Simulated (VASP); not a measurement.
# AuCH₃S: constrained RPA: how the levels kept from screening move one pair's Coulomb integrals

AuCH₃S, molecule in box, 6 atoms in the cell. PBE, constrained RPA for the effective Coulomb interaction; PAW potentials C_GW, S_GW, Au_GW, H_GW (PBE set).

Room added around the molecule (Å): 8; Target states: HOMO and LUMO; Empty bands asked for: 355; Cutoff of the response function (eV): 80.

## Input

INCAR.step1:
```
  ENCUT = 420
  PREC = Accurate
  ISMEAR = -1
  SIGMA = 0.02
  LASPH = True
  EDIFF = 1E-7
  GGA = PE
  ALGO = Normal
  NELM = 150
  LWAVE = True
  LCHARG = False
```

INCAR.step2, as INCAR.step1 but for:
```
- NELM = 150
+ NELM = 40
+ NELMIN = 12
+ NBANDS = 367
+ LOPTICS = True
```

INCAR.step3:
```
  ENCUT = 420
  PREC = Accurate
  ISMEAR = -1
  SIGMA = 0.02
  LASPH = True
  GGA = PE
  ALGO = CRPA
  NBANDS = 368
  ENCUTGW = 80
  PRECFOCK = Fast
  LOCALIZED_BASIS = BLOCH
  LWAVE = False
  LCHARG = False
  NTARGET_STATES = 12 13
```

INCAR.step4, as INCAR.step3 but for:
```
+ NCRPA_BANDS = 12 13
```

INCAR.step5 to INCAR.step6 change the same tag again: NCRPA_BANDS = 11 12 13 14, 9 10 11 12 13 14 15.

KPOINTS:
```
k-points
0
Gamma
  1 1 1
```

POSCAR:
```
H3AuCS
1.0
   11.0300000000      0.0000000000      0.0000000000
    0.0000000000     10.2800000000      0.0000000000
    0.0000000000      0.0000000000     10.4100000000
C S Au H
1 1 1 3
Direct
    0.4411332800      0.5567169300      0.4485734900
    0.4768993700      0.3889348300      0.4845293000
    0.6372348100      0.4014931900      0.6155763700
    0.3627651900      0.5520282100      0.3844236300
    0.5148413400      0.6055982500      0.3985062500
    0.4156391700      0.6110651700      0.5341738800
```

Commands (each step's output is kept before the next begins):
```
cat potpaw_PBE.64/C_GW/POTCAR potpaw_PBE.64/S_GW/POTCAR potpaw_PBE.64/Au_GW/POTCAR potpaw_PBE.64/H_GW/POTCAR > POTCAR
cp INCAR.step1 INCAR
mpirun -np 4 vasp_std > vasp.out
cp INCAR.step2 INCAR
mpirun -np 4 vasp_std > vasp.out
cp INCAR.step3 INCAR
mpirun -np 4 vasp_std > vasp.out
rm WFULL*.tmp
cp INCAR.step4 INCAR
mpirun -np 4 vasp_std > vasp.out
rm WFULL*.tmp
cp INCAR.step5 INCAR
mpirun -np 4 vasp_std > vasp.out
rm WFULL*.tmp
cp INCAR.step6 INCAR
mpirun -np 4 vasp_std > vasp.out
```

## Result

- Smallest screened Coulomb mean in the table (eV): 6.32
- Largest (eV): 6.50

The same integrals with different levels kept from screening:

| Transitions left out of the screening | Number of target states | Screened Coulomb mean (eV) | Screened exchange between states (eV) | Bare exchange between states (eV) |
|---|---|---|---|---|
| nothing | 2 | 6.32 | 0.16 | 0.28 |
| HOMO and LUMO (bands 12 to 13) | 2 | 6.32 | 0.22 | 0.28 |
| HOMO-1 to LUMO+1 (bands 11 to 14) | 2 | 6.43 | 0.22 | 0.28 |
| HOMO-3 to LUMO+2 (bands 9 to 15) | 2 | 6.50 | 0.23 | 0.28 |

Target levels:

| Band | Energy (eV) | Occupation |
|---|---|---|
| 12 | -4.78 | 1.00 |
| 13 | -3.36 | 0.00 |

VASP 6.6.1 took 382 s on 4 cores (AMD EPYC 7R13 (Zen 3)), a shared host.
